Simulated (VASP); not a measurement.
Consider the following.

```
CELL_PARAMETERS angstrom
      1.49899    -2.64757     0.00000
      1.49899     2.64757     0.00000
      0.00000     0.00000     3.62526
ATOMIC_POSITIONS crystal
  Mg 0.00000 0.00000 0.00000
  B  0.33333 0.66667 0.50000
  B  0.69900 0.36567 0.50000
```

These are PBE GGA, VASP's PBE PAW potentials (set 64) (plane waves; VASP) values and carry that method's errors. Numerical set-up: 520 eV cut-off, 11×11×8 Γ-centred mesh, first-order Methfessel-Paxton smearing of 0.10 eV, potentials Mg B.

Give the force on each atom (eV/Å).

```json
[
 {"atom": "Mg1", "Fx": "0.206", "Fy": "0.016", "Fz": "0.000"},
 {"atom": "B2", "Fx": "0.829", "Fy": "-0.362", "Fz": "0.000"},
 {"atom": "B3", "Fx": "-1.035", "Fy": "0.346", "Fz": "0.000"}
]
```

Give the stress tensor in GPa (positive for a compressed cell).

```
13.62  -2.83   0.00
-2.83   3.67   0.00
 0.00   0.00  -7.47
```
The pressure is its mean diagonal, 3.27 GPa.

The compound is MgB2 in the AlB2 type structure. The cell was not relaxed at this level, atoms are displaced from their ideal sites.
